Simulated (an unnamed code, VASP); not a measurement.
# SnTeSe in two plane-wave programs, part 2 of 2

Aim: how closely do two programs agree when they are given the same cell, functional and k mesh? The cell is taken from a series of runs on this material, whose earlier steps may have relaxed, scaled, displaced or heated it; both programs get it as it stands.

VASP 6.6.1 and the unnamed code.

So far: The starting structure; VASP: zone-centre phonons, PBE, pair 1.

## Step 3: unnamed code: zone-centre phonons, PBE, pair 1

Level of this step: the unnamed code beside VASP: Kohn-Sham DFT, plane waves, PBE (unnamed code).

The unnamed code runs on its PAW soft_1 files.

The same cell, functional, mesh and smearing now go to the unnamed code, which takes its cutoff from its data sets.

The input, input.yaml:

```yaml
crystal:
  lattice:
    - [3.9926122787, 0.0, 0.0]
    - [-1.9963061393, 3.353972551, 0.0]
    - [0.0, 0.0, 30.0]
  atoms:
    - { symbol: Sn, position: [0.0013890653, 0.0027781307, 0.3355325958] }
    - { symbol: Se, position: [0.3358732252, 0.6717464504, 0.3880313633] }
    - { symbol: Te, position: [0.6627377095, 0.325475419, 0.2731027075] }
  periodic: [true, true, false]
kpoints:
  mp_grid: { grid: [12, 12, 1] }
hamiltonian:
  xc: pbe
  pseudopotentials: { kind: paw, paw: { folder: soft_1 } }
scf:
  occupations: { method: methfessel_paxton, width: 0.2 }
output:
  eigenvalues: true
phonons:
  method: dfpt
```

On the command line:

```sh
dft run input.yaml --threads 8 --pin off --max-ram 16384MiB --backend cpu --events-out ev --progress --plain --runs-dir out
```

Numbers of over 12 decimals in the logs are rounded to 6 here.

What it wrote:

```text
zone centre: on kpoints.mp_grid the ground state, and the responses unless they are solved on pairs of k-points, stand on 43 of the mesh's 144 k-points, reduced under 2 symmetry operations, with k and −k counted as one. Each operation leaves every solved displacement unchanged or reverses it
Engine: dft, x86_64-unknown-linux-gnu
Pseudopotentials: kind: paw
Pseudopotential: Sn, paw, valence charge 14, recommended cutoff 420 eV (normal), soft_1/Sn.paw
Pseudopotential: Se, paw, valence charge 16, recommended cutoff 420 eV (normal), soft_1/Se.paw
Pseudopotential: Te, paw, valence charge 16, recommended cutoff 420 eV (normal), soft_1/Te.paw
Functional definition: PBE
  parameter kappa = 0.804
  parameter beta = 0.066725
  exchange = pbe_x(kappa = kappa, mu = beta*pi^2/3)
  correlation = pbe_c(beta = beta)
Crystal: 3 atoms, lattice volume = 401.733 Å³
Basis set: ecut = 420 eV, 7933 PW (Γ), exchange–correlation on 54×54×432 points (8 copies of the dense FFT grid, shifted against one another)
Bands: 28, of which v1, the nominal top of the filled ones, is band 23 counted from 1 (22 counted from 0)
Symmetry: 2 space group operations
k-points: 43 of 144 (time reversal used)
Non-local potential: Sn, projectors of the file, l = 0: 2, l = 1: 2, l = 2: 2, l = 3: 1
Non-local potential: Se, projectors of the file, l = 0: 2, l = 1: 2, l = 2: 3, l = 3: 1
Non-local potential: Te, projectors of the file, l = 0: 2, l = 1: 2, l = 2: 2, l = 3: 1
PAW form: soft (Blöchl's): semilocal exchange-correlation on the pseudo side does not see the compensation charge
PAW one-centre angular grid: Sn, 590 points (default); XC on 64 Gauss nodes
PAW one-centre angular grid: Se, 590 points (default); XC on 64 Gauss nodes
PAW one-centre angular grid: Te, 590 points (default); XC on 64 Gauss nodes
Initial density: superposition of atomic densities (neutral atoms: chi_scale 0, normalization atom)
Initial wavefunctions: pseudopotential atomic-orbital guess
Functional: x = pbe(κ = 0.804, μ = 0.219515), c = pbe(β = 0.066725)
iter 1 solved again at ethr=1.80e-3 eV; its pass at ethr=3.10e-3 eV (dr2=8.26e-1 eV) is discarded
SCF iter   1: F=—  HF=-18474.120752 eV  |F-HF|=—  |Δ(HF+E_count)|=         —  Δρ=1.10e-2  dr2=8.42e-1  ethr=1.80e-3  ⟨swp⟩=1.2  Hψ=9585  notcnv=0
preconditioner: auto → LDOS  [metal: Δε(μ)=0.063 eV  Ē_g=9.056 eV  σ=0.200 eV  W_gap=0.26  n_scr=44 (ndim 8)  ℏωp=7.4 eV  f_vac=0.751  D(μ)=1.12/eV (n_scr^D=6)  β→1.0]
SCF iter   2: F=—  HF=-18474.005464 eV  |F-HF|=—  |Δ(HF+E_count)|=   1.15e-1  S|Δr|=    0.00e0  Δρ=5.48e-3  dr2=4.57e-1  ethr=1.80e-3  ⟨swp⟩=4.0  Hψ=2998  notcnv=0  defer=9
SCF iter   3: F=—  HF=-18473.945740 eV  |F-HF|=—  |Δ(HF+E_count)|=   5.97e-2  S|Δr|=    0.00e0  Δρ=1.32e-3  dr2=2.12e-2  ethr=9.95e-4  ⟨swp⟩=3.0  Hψ=2412  notcnv=0  defer=10
SCF iter   4: F=—  HF=-18473.941983 eV  |F-HF|=—  |Δ(HF+E_count)|=   3.76e-3  S|Δr|=    0.00e0  Δρ=3.77e-4  dr2=1.52e-3  ethr=4.61e-5  ⟨swp⟩=3.5  Hψ=2623  notcnv=0  defer=10
SCF iter   5: F=—  HF=-18473.941811 eV  |F-HF|=—  |Δ(HF+E_count)|=   1.72e-4  S|Δr|=    0.00e0  Δρ=9.98e-5  dr2=6.85e-5  ethr=3.31e-6  ⟨swp⟩=3.2  Hψ=2072  notcnv=0  defer=10
SCF iter   6: F=—  HF=-18473.941834 eV  |F-HF|=—  |Δ(HF+E_count)|=   2.28e-5  S|Δr|=    0.00e0  Δρ=2.84e-5  dr2=4.71e-6  ethr=1.49e-7  ⟨swp⟩=2.9  Hψ=2399  notcnv=0  defer=10
SCF iter   7: F=—  HF=-18473.941839 eV  |F-HF|=—  |Δ(HF+E_count)|=   5.41e-6  S|Δr|=    0.00e0  Δρ=8.32e-6  dr2=3.19e-7  ethr=1.02e-8  ⟨swp⟩=4.0  Hψ=2765  notcnv=0  defer=10
SCF iter   8: F=—  HF=-18473.941885 eV  |F-HF|=—  |Δ(HF+E_count)|=   4.57e-5  S|Δr|=    0.00e0  Δρ=1.91e-6  dr2=1.70e-8  ethr=6.94e-10  ⟨swp⟩=2.9  Hψ=1838  notcnv=0  defer=10
SCF iter   9: F=—  HF=-18473.941885 eV  |F-HF|=—  |Δ(HF+E_count)|=   5.60e-8  S|Δr|=    0.00e0  Δρ=5.63e-7  dr2=9.14e-10  ethr=3.69e-11  ⟨swp⟩=3.0  Hψ=2452  notcnv=0  defer=10
SCF iter  10: F=—  HF=-18473.941885 eV  |F-HF|=—  |Δ(HF+E_count)|=   2.14e-8  S|Δr|=    0.00e0  Δρ=1.67e-7  dr2=8.52e-11  ethr=1.99e-12  ⟨swp⟩=3.2  Hψ=2549  notcnv=0  defer=10
SCF iter  11: F=—  HF=-18473.941885 eV  |F-HF|=—  |Δ(HF+E_count)|=   3.64e-9  S|Δr|=    0.00e0  Δρ=5.42e-8  dr2=1.17e-11  ethr=1.00e-12  ⟨swp⟩=16.9  Hψ=8790  notcnv=0
SCF iter  12: F=-18473.941885 eV  HF=-18473.941885 eV  |F-HF|=2.55e-11  |Δ(HF+E_count)|=  6.15e-10  S|Δr|=    0.00e0  Δρ=8.01e-9  dr2=1.89e-13  ethr=1.00e-12  ⟨swp⟩=8.5  Hψ=6408  notcnv=0
SCF 1 converged in 12 iterations: F = -18473.941885 eV  dr2 = 1.89e-13
  greatest PAW one-centre occupation: 1.000 electrons in one spin orbital (limit 2), on the Se atom at site 1 (counted from 0), in its partial waves of l = 2
DFPT response loops at Γ: preconditioner auto → none (partly filled bands, converged f_vac=0.756); β = 0.50; Broyden in place of MSR1
SCF converged after 12 iterations
Stability not checked: this state was not tested for a lower state beside it, because cold or Methfessel-Paxton smearing, or corrected tetrahedra, fill the levels in a way that the test cannot read (fill_not_monotonic; see scf.lower_state_search)
Free energy (F): -18473.941885 eV
Harris-Foulkes:  -18473.941885 eV  (|F-HF|=2.55e-11)
Internal energy: -18473.941375 eV  (E = F + TS)
E sigma→0 (E₀):  -18473.941757 eV
Entropy (-TS):   -0.000511 eV (-0.170 meV/atom)
Fermi energy:    -5.089361 eV
--- Per-component energies (eV) ---
  E_band       = -1373.264582
  E_kinetic    = 449.866031
  E_local      = -87595.918506  (includes V_loc(G=0)·N_el)
  E_nonlocal   = -143.364688
  E_hartree    = 43548.448569
  E_xc         = -332.058784
  E_vxc        = -270.772883  (∫ρ·V_xc dr)
  E_paw        = -11172.259310  (= ΣΔE_a)
  E_vpaw       = -909.971696  (= ΣTr[D̂ρ^β])
  E_aug_tail   = 0.000007  (compensation charges beyond the density's cutoff)
  E_ewald      = 36771.345305
  E_smearing   = -0.000511  (= −TS)
  E_closure    = -0.000000  (closes the sum)
  Σ components = -18473.941885   (vs F -18473.941885, Δ=0.00e0)
--- Band table (eV; the first three rows and the last of 43) ---
  k-point 0: bands = [... 19 lower, -6.3482, -6.1986, -5.0528, -4.8405, -4.3714, -2.2909, -1.5369 (-1.5368°), -1.3474, ... 1 higher]
  k-point 1: bands = [... 19 lower, -6.7095, -6.4947, -5.4437, -5.1126, -3.9767, -2.0765 (-2.0765°), -1.3808 (-1.3808°), -1.3556, ... 1 higher]
  k-point 2: bands = [... 19 lower, -6.8766, -6.8409, -6.4068, -5.2784, -3.7827, -2.1613, -1.0422 (-1.0421°), -0.7939, ... 1 higher]
  k-point 42: bands = [... 19 lower, -8.7908, -8.0560, -6.9329, -6.1629, -4.1745, -1.5771, -0.6516, -0.0062, ... 1 higher]
  ° read free of the cell's end (the report's vacuum.weakly_bound_levels)
--- Phonons (Γ-DFPT): 9 representative perturbations + reference, on 43 of 144 k-points (Σ response iterations 33) ---
  k mesh reduced under 2 symmetry operations, with k and −k counted as one. Each operation leaves every solved displacement unchanged or reverses it
  ASR residual: 1.410e-4 → 0.000e0 eV/Å²; symmetrization residual: 2.517e-5 eV/Å²
  ASR residual per site (eV/Å²): 1.41e-4 4.29e-5 2.50e-5
  Γ frequencies (cm⁻¹): 0.00 0.00 0.00 74.72 81.35 118.23 125.19 131.10 212.56
  non-analytic LO–TO correction: not included (Born effective charges unavailable; polar crystals: no LO–TO splitting at Γ)
```

Elapsed: 52 s, on 8 threads of AMD EPYC 7B13 (Zen 3), shared host; peak memory 2.2 GiB.

## Step 4: Differences

Known differences besides the potentials themselves: the unnamed code cuts the interaction across the vacuum, VASP repeats the sheet without a dipole correction; the data sets hold 46 valence electrons in the unnamed code (on its PAW soft_1 files) and 26 in VASP; the cutoff is 420 eV in the unnamed code and 500 eV in VASP. Total energies have different zeros and are not compared.

Compared:

```tsv
quantity	unnamed code	VASP	difference
optical mode 1 (cm⁻¹)	74.7	74.9	-0.25 %
optical mode 2 (cm⁻¹)	81.3	81.6	-0.30 %
optical mode 3 (cm⁻¹)	118.2	118.5	-0.24 %
optical mode 4 (cm⁻¹)	125.2	125.5	-0.27 %
optical mode 5 (cm⁻¹)	131.1	131.5	-0.28 %
optical mode 6 (cm⁻¹)	212.6	212.8	-0.10 %
```

Modes are paired by rising frequency, not by their patterns, so a pair may set unlike modes beside each other; they are those without the splitting of longitudinal modes. Where the cell holds vacuum, a pressure given here is an average over it and none of the material.

## Step 5: unnamed code: zone-centre phonons, PBE, pair 2

Second derivatives magnify differences that forces hide, and they need a tight electronic threshold.

The cell is taken from a series of runs on this material, whose earlier steps may have relaxed, scaled, displaced or heated it; both programs get it as it stands.

input.yaml, the sections that differ from step 3:

```yaml
crystal:
  lattice:
    - [3.9526861559, 0.0, 0.0]
    - [-1.9763430779, 3.4231266242, 0.0]
    - [0.0, 0.0, 30.0]
  atoms:
    - { symbol: Sn, position: [0.0, 0.0, 0.3354445384] }
    - { symbol: Se, position: [0.3333333333, 0.6666666667, 0.3878000341] }
    - { symbol: Te, position: [0.6666666667, 0.3333333333, 0.2734220941] }
  periodic: [true, true, false]
# kpoints, hamiltonian, scf, output, phonons: as in step 3
```

What it wrote:

```text
[...]
Crystal: 3 atoms, lattice volume = 405.916 Å³
Basis set: ecut = 420 eV, 8021 PW (Γ), exchange–correlation on 54×54×432 points (8 copies of the dense FFT grid, shifted against one another)
Bands: 28, of which v1, the nominal top of the filled ones, is band 23 counted from 1 (22 counted from 0)
Symmetry: 6 space group operations
k-points: 43 of 144 (irreducible under 2 space group operations, time reversal used)
[...]
k-point 42: bands = [... 19 lower, -8.8186, -8.0078, -6.9178, -6.1793, -4.2438, -1.5675, -0.7261, -0.1485, ... 1 higher]
  ° read free of the cell's end (the report's vacuum.weakly_bound_levels)
[...]
ASR residual: 1.207e-4 → 0.000e0 eV/Å²; symmetrization residual: 2.310e-5 eV/Å²
  ASR residual per site (eV/Å²): 1.21e-4 4.02e-5 2.38e-5
  Γ frequencies (cm⁻¹): 0.00 0.00 0.00 77.74 77.74 119.55 119.55 130.58 210.88
[...]
[key lines of the parts left out:]
SCF converged after 12 iterations
Free energy (F): -18473.951833 eV
Fermi energy:    -5.132775 eV
```

Elapsed: 40 s, on 8 threads of AMD EPYC 7B13 (Zen 3), shared host; peak memory 2.2 GiB.

## Step 6: VASP: zone-centre phonons, PBE, pair 2

The same cell, functional, mesh and smearing now go to VASP, with its own data sets.

The input, INCAR:

```
SYSTEM = SnTeSe
PREC = Accurate
ENCUT = 500
EDIFF = 1E-08
NELM = 120
ISMEAR = 1
SIGMA = 0.2
LREAL = .FALSE.
ALGO = Normal
GGA = PE
NBANDS = 19
LORBIT = 11
LWAVE = .FALSE.
LCHARG = .FALSE.
ISIF = 2
IBRION = 8
LASPH = .TRUE.
GGA_COMPAT = .FALSE.
NELMDL = -8
KPAR = 2
```

The input, POSCAR:

```
SnTeSe
1.0
    3.9526861559      0.0000000000      0.0000000000
   -1.9763430779      3.4231266242      0.0000000000
    0.0000000000      0.0000000000     30.0000000000
Sn Se Te
1 1 1
Direct
    0.0000000000      0.0000000000      0.3354445384
    0.3333333333      0.6666666667      0.3878000341
    0.6666666667      0.3333333333      0.2734220941
```

The input, KPOINTS:

```
Automatic mesh
0
Gamma
12 12 1
0 0 0
```

PAW data sets: Sn_d, Se and Te (PBE family, release 64).

On the command line:

```sh
mpirun -np 2 vasp_std
```

What it wrote:

```text
[... set-up lines as in an earlier step ...]
 entering main loop
       N       E                     dE             d eps       ncg     rms          rms(c)
DAV:   1     0.167679279538E+03    0.16768E+03   -0.99807E+03   874   0.970E+02
DAV:   2     0.707073511825E+01   -0.16061E+03   -0.15802E+03   959   0.212E+02
DAV:   3    -0.106386368482E+02   -0.17709E+02   -0.17632E+02   933   0.806E+01
DAV:   4    -0.111760708727E+02   -0.53743E+00   -0.53578E+00   998   0.168E+01
[...]
DAV:  29    -0.110066728534E+02   -0.39663E-07    0.10835E-09   779   0.456E-05    0.137E-05
DAV:  30    -0.110066728705E+02   -0.17143E-07    0.11837E-09   712   0.298E-05    0.102E-05
DAV:  31    -0.110066728739E+02   -0.34374E-08    0.12485E-09   663   0.174E-05
   1 F= -.11006673E+02 E0= -.11006441E+02  d E =-.695444E-03
 Linear response reoptimize wavefunctions to high precision
DAV:   1    -0.110066728763E+02   -0.23879E-08    0.12594E-09   750   0.113E-05
DAV:   2    -0.110066728763E+02    0.74579E-10    0.12613E-09   549   0.474E-06
[...]
RMM:   9    -0.432685339541E-01   -0.94161E-07    0.23782E-07  6248   0.117E-04    0.239E-05
RMM:  10    -0.432685184514E-01    0.15503E-07    0.26383E-08  5865   0.413E-05    0.104E-05
RMM:  11    -0.432685095200E-01    0.89314E-08   -0.87942E-09  5704   0.199E-05    0.269E-06
 first order change of Fermi-energy  -0.31561E-04
 force on displaced ion       3 direction 1 :  -1.825  -0.000   0.000
 Linear response progress:
  Degree of freedom:   6/  6
       N       E                     dE             d eps       ncg     rms          rms(c)
RMM:   1    -0.764694096832E-01   -0.76469E-01    0.46358E-02  1612   0.101E+00
RMM:   2    -0.758381409430E-01    0.63127E-03   -0.21773E-03  1380   0.225E-01    0.909E-02
RMM:   3    -0.757121787265E-01    0.12596E-03   -0.19085E-04  1336   0.742E-02    0.611E-02
RMM:   4    -0.757896288496E-01   -0.77450E-04   -0.49525E-05  1311   0.357E-02    0.322E-02
[...]
RMM:  16    -0.757734059483E-01   -0.13550E-07    0.13975E-07  1496   0.283E-05    0.566E-06
RMM:  17    -0.757734207092E-01   -0.14761E-07   -0.55835E-08  1437   0.274E-05    0.228E-06
RMM:  18    -0.757734288634E-01   -0.81542E-08    0.37458E-08  1372   0.116E-05    0.121E-06
 first order change of Fermi-energy  -0.87856E+00
 force on displaced ion       3 direction 3 :  -0.000   0.000  -5.117
 Linear response finished
```

From OUTCAR (step 6):

```text
  Total        0.5117155      0.5117155      0.0322181      0.0000000     -0.0000000      0.0000000
  in kB        2.0197732      2.0197732      0.1271671      0.0000000     -0.0000000      0.0000000
  external PRESSURE =       1.3889045 kB  Pullay stress =       0.0000000 kB

 POSITION                                       TOTAL-FORCE (eV/Angst)
 -----------------------------------------------------------------------------------
      0.00000      0.00000     10.06334         0.000000      0.000000     -0.008190
     -0.00000      2.28208     11.63400        -0.000000      0.000000      0.017290
      1.97634      1.14104      8.20266         0.000000      0.000000     -0.009100
 -----------------------------------------------------------------------------------
    total drift:                               -0.000000     -0.000000     -0.001504

[... 2 further parts left out ...]
```

## Step 7: Comparison

What differs besides the data sets and the points named for the pairs above, as far as they apply: the data sets hold 46 valence electrons in the unnamed code (on its PAW soft_1 files) and 26 in VASP. Total energies have different zeros and are not compared.

Both answers:

```tsv
quantity	unnamed code	VASP	difference
optical mode 1 to 2 (cm⁻¹)	77.7	78.1	-0.49 %
optical mode 3 to 4 (cm⁻¹)	119.5	120.1	-0.46 %
optical mode 5 (cm⁻¹)	130.6	131.1	-0.37 %
optical mode 6 (cm⁻¹)	210.9	211.4	-0.25 %
```

Modes are paired by rising frequency, not by their patterns, so a pair may set unlike modes beside each other; they are those without the splitting of longitudinal modes. Where the cell holds vacuum, a pressure given here is an average over it and none of the material.

## Step 8: Summary of results

```yaml
r_m_s_difference_of_the_optical_zone_centre_modes_each_program_s_sorted_by_frequency_zone_centre_phonons_pbe_pair_1: 0.28 cm⁻¹
r_m_s_difference_of_the_optical_zone_centre_modes_each_program_s_sorted_by_frequency_zone_centre_phonons_pbe_pair_2: 0.48 cm⁻¹
```

The r.m.s. difference of the optical zone-centre modes, each program's sorted by frequency is 0.28 cm⁻¹ (zone-centre phonons, PBE, pair 1). The data sets hold unlike numbers of valence electrons (46 in the unnamed code and 26 in VASP), so part of the differences may come from the potentials. How closely two codes agree says nothing of how well the functional describes the real material.

[Lines on the potential files, build, host, timing and source positions are cut from VASP's logs without a mark.]

[Logs are printed without paths, hosts, clocks, repeated set-up lines and the standing remarks that a program may print on its own settings, such as how far it seeks lower states.]

[Hosts, paths, dates, database ids (printed as entryN), source tags and the programs' standing remarks are cut or masked in the printed files.]

[VASP runs that did not converge can be left out without a line of their own.]
